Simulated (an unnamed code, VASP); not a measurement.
**MoWS4 (2H-MoS2 under 2H-WS2, AA') in two plane-wave programs**

Wanted: the spread between two codes on one cell, functional and k mesh. Of the first pair: The structure shown is the start of the unnamed-code relaxation below; VASP solves that cell, so the two are compared at the walk's first step.

Method: plane waves, with VASP 6.6.1 beside it; PBE with D3(BJ), in the unnamed code.

## 1. Set-up

The cell holds 6 atoms: 4 S, 1 Mo and 1 W. Cell: a = 3.180 Å, b = 3.180 Å, c = 50.438 Å, α = 90.0°, β = 90.0°, γ = 120.0°. Vacuum lies along c.

## 2. The unnamed code: relaxation, PBE with D3(BJ)

The unnamed code runs on its default PAW (the set named soft_2) files.

The two programs are compared at the cell with which this relaxation starts, whose forces are those of its first step.

input.yaml

```yaml
crystal:
  lattice:
    - [3.18, 0.0, 0.0]
    - [-1.59, 2.753960784, 0.0]
    - [0.0, 0.0, 50.4382179688]
  atoms:
    - { symbol: S, position: [0.3333333333, 0.6666666667, 0.4034638974] }
    - { symbol: Mo, position: [0.0, 0.0, 0.4358064133] }
    - { symbol: S, position: [0.3333333333, 0.6666666667, 0.4681489293] }
    - { symbol: S, position: [0.0, 0.0, 0.5276276365] }
    - { symbol: W, position: [0.3333333333, 0.6666666667, 0.5620818696] }
    - { symbol: S, position: [0.0, 0.0, 0.5965361026] }
  periodic: [true, true, false]
kpoints:
  mp_grid: { grid: [12, 12, 1] }
hamiltonian:
  xc: pbe
  dispersion: d3bj
scf:
  occupations: { method: fermi_dirac, width: 0.05 }
  convergence: { dr2_threshold: 1.0e-09 }
relax:
  f_tol: 0.004
  max_steps: 90
  cell: {}
output:
  write_potential: true
  write_density: true
  volumetric_format: npy
```

On the command line:

```bash
dft run input.yaml --threads 2 --pin off --max-ram 4096MiB --backend cpu --events-out ev --progress --plain --runs-dir out
```

Numbers of over 12 decimals in the logs are rounded to 6 here.

Output:

```text
Warning: relax.cell: scf.convergence.dr2_threshold = 1e-9 eV is looser than the 1.54005194372e-10 eV advised for a relaxation that steers and ends on the stress (1e-10 eV for each atom of the cell: 6, times the square of relax.cell.stress_2d_tol = 0.05 N/m over 19.7 Å (the atoms' height at the walk's start and 5 Å past either face), 2.533e-2 GPa, over a crystal's default 0.05). What an SCF threshold leaves in a stress goes as its square root, and in the free energy as the threshold itself, and one threshold admits the most on a small cell: [figures from the program's tests cut] Set scf.convergence.dr2_threshold to 1.54005194372e-10 eV or tighter. [rest of the remark cut]
Engine: dft, x86_64-unknown-linux-gnu
Pseudopotentials: kind: paw
Pseudopotential: S, paw, valence charge 6, recommended cutoff 420 eV (normal), S.paw
Pseudopotential: Mo, paw, valence charge 14, recommended cutoff 420 eV (normal), Mo.paw
Pseudopotential: W, paw, valence charge 14, recommended cutoff 420 eV (normal), W.paw
Functional definition: PBE
  parameter kappa = 0.804
  parameter beta = 0.066725
  exchange = pbe_x(kappa = kappa, mu = beta*pi^2/3)
  correlation = pbe_c(beta = beta)
Crystal: 6 atoms, lattice volume = 441.718 Å³
Basis set: ecut = 420 eV, 8677 PW (Γ), exchange–correlation on 48×48×720 points (8 copies of the dense FFT grid, shifted against one another)
Bands: 32, of which v1, the nominal top of the filled ones, is band 26 counted from 1 (25 counted from 0)
Symmetry: 6 space group operations
Space group: P3m1 (ITA 156), of the structure as read, at distance tolerance 7.6e-5 Å
k-points: 19 of 144 (time reversal used)
Non-local potential: S, projectors of the file, l = 0: 2, l = 1: 2, l = 2: 2
Non-local potential: Mo, projectors of the file, l = 0: 3, l = 1: 2, l = 2: 2, l = 3: 1
Non-local potential: W, projectors of the file, l = 0: 3, l = 1: 2, l = 2: 2, l = 3: 1
PAW form: soft (Blöchl's): semilocal exchange-correlation on the pseudo side does not see the compensation charge
PAW one-centre angular grid: S, 110 points (default); XC on 64 Gauss nodes
PAW one-centre angular grid: Mo, 590 points (default); XC on 64 Gauss nodes
PAW one-centre angular grid: W, 590 points (default); XC on 64 Gauss nodes
Initial density: superposition of atomic densities (neutral atoms: chi_scale 0, normalization atom), corrected by the library's trained network
Initial wavefunctions: pseudopotential atomic-orbital guess
Functional: x = pbe(κ = 0.804, μ = 0.219515), c = pbe(β = 0.066725)
SCF iter   1: F=—  HF=-18955.787136 eV  |F-HF|=—  |Δ(HF+E_count)|=         —  Δρ=2.82e-3  dr2=1.09e-1  ethr=1.77e-3  ⟨swp⟩=15.2  Hψ=4638  notcnv=0
preconditioner: auto → Resta (q_TF=auto, 1.910 Å⁻¹)  ε∞=3.0  [insulator: Δε(μ)=1.252 eV  Ē_g=7.575 eV  σ=0.050 eV  W_gap=1.00  n_scr=30 (ndim 8)  ℏωp=10.6 eV  f_vac=0.732  D(μ)=0.00/eV (n_scr^D=0)  ε∞_Penn≈3.0  vacuum switching on, ρ_ref=4.2e-3 e/Å³]
SCF iter   2: F=—  HF=-18955.805499 eV  |F-HF|=—  |Δ(HF+E_count)|=   1.84e-2  Δρ=2.55e-3  dr2=2.00e-1  ethr=2.10e-4  ⟨swp⟩=4.3  Hψ=1483  notcnv=0  defer=14
SCF iter   3: F=—  HF=-18955.790107 eV  |F-HF|=—  |Δ(HF+E_count)|=   1.54e-2  Δρ=1.38e-3  dr2=3.60e-3  ethr=2.10e-4  ⟨swp⟩=3.2  Hψ=972  notcnv=0  defer=14
SCF iter   4: F=—  HF=-18955.795143 eV  |F-HF|=—  |Δ(HF+E_count)|=   5.04e-3  Δρ=5.47e-4  dr2=5.25e-3  ethr=6.93e-6  ⟨swp⟩=3.4  Hψ=1521  notcnv=0  defer=14
SCF iter   5: F=—  HF=-18955.794638 eV  |F-HF|=—  |Δ(HF+E_count)|=   5.05e-4  Δρ=1.47e-4  dr2=3.27e-4  ethr=6.93e-6  ⟨swp⟩=2.8  Hψ=966  notcnv=0  defer=12
SCF iter   6: F=—  HF=-18955.794640 eV  |F-HF|=—  |Δ(HF+E_count)|=   1.99e-6  Δρ=7.55e-5  dr2=1.38e-4  ethr=6.28e-7  ⟨swp⟩=3.6  Hψ=1315  notcnv=0  defer=12
SCF iter   7: F=—  HF=-18955.794630 eV  |F-HF|=—  |Δ(HF+E_count)|=   1.05e-5  Δρ=3.48e-5  dr2=2.41e-5  ethr=2.65e-7  ⟨swp⟩=2.5  Hψ=896  notcnv=0  defer=11
SCF iter   8: F=—  HF=-18955.794647 eV  |F-HF|=—  |Δ(HF+E_count)|=   1.73e-5  Δρ=1.71e-5  dr2=4.69e-6  ethr=4.64e-8  ⟨swp⟩=2.6  Hψ=899  notcnv=0  defer=10
SCF iter   9: F=—  HF=-18955.794517 eV  |F-HF|=—  |Δ(HF+E_count)|=   1.30e-4  Δρ=1.08e-5  dr2=1.52e-6  ethr=9.03e-9  ⟨swp⟩=3.3  Hψ=1149  notcnv=0  defer=10
SCF iter  10: F=—  HF=-18955.794517 eV  |F-HF|=—  |Δ(HF+E_count)|=   4.09e-8  Δρ=2.86e-6  dr2=1.08e-7  ethr=2.92e-9  ⟨swp⟩=2.8  Hψ=963  notcnv=0  defer=10
[...]
SCF iter   6: F=—  HF=-18956.401807 eV  |F-HF|=—  |Δ(HF+E_count)|=   4.89e-6  Δρ=5.55e-6  dr2=1.81e-7  ethr=1.62e-8  ⟨swp⟩=2.5  Hψ=861  notcnv=0
SCF iter   7: F=—  HF=-18956.401672 eV  |F-HF|=—  |Δ(HF+E_count)|=   1.35e-4  Δρ=3.74e-6  dr2=1.14e-7  ethr=3.48e-10  ⟨swp⟩=3.7  Hψ=1496  notcnv=0
SCF iter   8: F=—  HF=-18956.401672 eV  |F-HF|=—  |Δ(HF+E_count)|=   5.16e-9  Δρ=1.46e-6  dr2=2.14e-8  ethr=2.18e-10  ⟨swp⟩=2.7  Hψ=1079  notcnv=0
SCF iter   9: F=—  HF=-18956.401672 eV  |F-HF|=—  |Δ(HF+E_count)|=  9.28e-10  Δρ=7.33e-7  dr2=5.05e-9  ethr=4.12e-11  ⟨swp⟩=3.5  Hψ=1225  notcnv=0
SCF iter  10: F=-18956.401672 eV  HF=-18956.401672 eV  |F-HF|=7.93e-10  |Δ(HF+E_count)|=  3.09e-10  Δρ=2.99e-7  dr2=3.40e-10  ethr=1.92e-12  ⟨swp⟩=11.6  Hψ=6040  notcnv=0
SCF 5 converged in 10 iterations: F = -18956.401672 eV  dr2 = 3.40e-10
relax step   5: F+E_penalty+E_count = -18956.40167174 eV  Δ(F+E_penalty+E_count) = -2.879e-6 eV  max|allowed force component| = 8.186e-3 eV/Å  Δτ_max = 0.0091 Å  P = -0.013 N/m  Ω = 434.602 Å³  energy of the carried Pulay correction = +2.217e-4 eV  fix = [c, alpha, beta]  reactions: c -0.000 N/m  (10 SCF iters, accepted)
[...]
relax step   6: F+E_penalty+E_count = -18956.40169320 eV  Δ(F+E_penalty+E_count) = -2.146e-5 eV  max|allowed force component| = 7.963e-4 eV/Å  Δτ_max = 0.0040 Å  P = +0.001 N/m  Ω = 434.613 Å³  energy of the carried Pulay correction = +2.214e-4 eV  fix = [c, alpha, beta]  reactions: c +0.000 N/m  (10 SCF iters, accepted)
[...]
relax step   7: F+E_penalty+E_count = -18956.40145238 eV  Δ(F+E_penalty+E_count) = +2.408e-4 eV  max|allowed force component| = 8.002e-4 eV/Å  Δτ_max = 0.0000 Å  P = +0.004 N/m  Ω = 434.613 Å³  fix = [c, alpha, beta]  reactions: c +0.000 N/m  stress off target by 4.33e-3 N/m on what of the cell is left free  SCF on the basis re-selected at this cell (its energy is not comparable with the rows above)  (5 SCF iters)
basis re-selected at this cell: Δ(F+E_penalty+E_count) = +2.408e-4 eV, ΔP = +0.003 N/m vs the last step (what re-selecting the basis moved, of the pressure what is left beyond the Pulay correction that the steps carried, after the strain that the cell walked since its last selection, with what the two solves' SCF thresholds leave and, on support functions, any second-order correction that the steps lacked; it is no m [...]
SCF converged after 5 iterations
Free energy (F): -18956.401452 eV
Harris-Foulkes:  -18956.401452 eV  (|F-HF|=1.86e-10)
Internal energy: -18956.401452 eV  (E = F + TS)
E sigma→0 (E₀):  -18956.401452 eV
Entropy (-TS):   -0.000000 eV (-0.000 meV/atom)
Fermi energy:    -4.774379 eV
--- Per-component energies (eV) ---
  E_band       = -1198.662131
  E_kinetic    = 1323.490252
  E_local      = -254802.006308  (includes V_loc(G=0)·N_el)
  E_nonlocal   = 256.551382
  E_hartree    = 126566.236231
  E_xc         = -841.133493
  E_vxc        = -820.666299  (∫ρ·V_xc dr)
  E_paw        = -14164.717268  (= ΣΔE_a)
  E_vpaw       = -288.501903  (= ΣTr[D̂ρ^β])
  E_aug_tail   = -0.000022  (compensation charges beyond the density's cutoff)
  E_ewald      = 122707.411507
  E_disp       = -2.233734  (pairwise vdW)
  E_smearing   = -0.000000  (= −TS)
  E_closure    = -0.000000  (closes the sum)
  Σ components = -18956.401452   (vs F -18956.401452, Δ=0.00e0)
--- Forces (eV/Å), atoms counted from 1 ---
  atom   1  S      0.00000000    -0.00000000    -0.00040709
  atom   2  Mo     0.00000000    -0.00000000     0.00080020
  atom   3  S     -0.00000000    -0.00000000     0.00039110
  atom   4  S      0.00000000     0.00000000    -0.00009289
  atom   5  W      0.00000000    -0.00000000    -0.00046536
  atom   6  S      0.00000000     0.00000000    -0.00022600
  max |Σ_I F_I| component: 2.99e-8 eV/Å
--- 2D stress c σ (N/m, compression-positive) ---
        0.004325       0.000000       0.000000
        0.000000       0.004325      -0.000000
        0.000000      -0.000000       0.000000
  P = ½ c Tr σ = 0.0043 N/m
--- Band table (eV; the first three rows and the last of 19) ---
  k-point 0: bands = [... 22 lower, -7.2678, -7.2500, -6.1090, -5.3417, -3.0797, -3.0797, -2.8595, -2.8595, ... 2 higher]
  k-point 1: bands = [... 22 lower, -7.2180, -6.8693, -6.1260, -5.5010, -3.2035, -3.0941, -2.9832, -2.8964, ... 2 higher]
  k-point 2: bands = [... 22 lower, -7.2578, -6.8298, -6.2763, -6.0014, -3.5895, -3.3250, -3.2537, -3.1175, ... 2 higher]
  k-point 18: bands = [... 22 lower, -8.0841, -8.0708, -5.9300, -5.7030, -4.1331, -3.7656, -3.0552, -2.3240, ... 2 higher]
  the weakly bound empty levels are not read free of the cell's end (no_gap_told)
--- Relaxed structure (6 steps of the walk, 6 accepted, 1 SCFs on fresh bases) ---
  F+E_penalty+E_count = -18956.40145238 eV   max|allowed force component| = 8.002e-4 eV/Å   (the final SCF, on the basis selected at the relaxed cell)
  cell:  # Å, volume = 434.6129 Å³
    - [3.154323, -9.502505652431155e-19, 0]
    - [-1.577161, 2.731724, 0]
    - [0, 0, 50.4382179688]
  atoms:
    - { symbol: S, position: [0.333333, 0.666667, 0.407684] }
    - { symbol: Mo, position: [8.625199523015085e-18, -2.775557561562891e-17, 0.438745] }
    - { symbol: S, position: [0.333333, 0.666667, 0.469773] }
    - { symbol: S, position: [8.069468668388048e-19, -2.7755575615628914e-17, 0.527903] }
    - { symbol: W, position: [0.333333, 0.666667, 0.559143] }
    - { symbol: S, position: [-1.7958075534944214e-17, -2.775557561562892e-17, 0.590417] }
```

The job ended after 3.5 min (2 threads of AMD EPYC (Zen 3), shared host; peak memory 0.76 GiB).

(Part 1 of 2 ends here.)

[Lines on the potential files, build, host, timing and source positions are cut from VASP's logs without a mark.]

[Logs are printed without paths, hosts, clocks, repeated set-up lines and the standing remarks that a program may print on its own settings, such as how far it seeks lower states.]

[Hosts, paths, dates, database ids (printed as entryN), source tags and the programs' standing remarks are cut or masked in the printed files.]

[VASP runs that did not converge can be left out without a line of their own.]
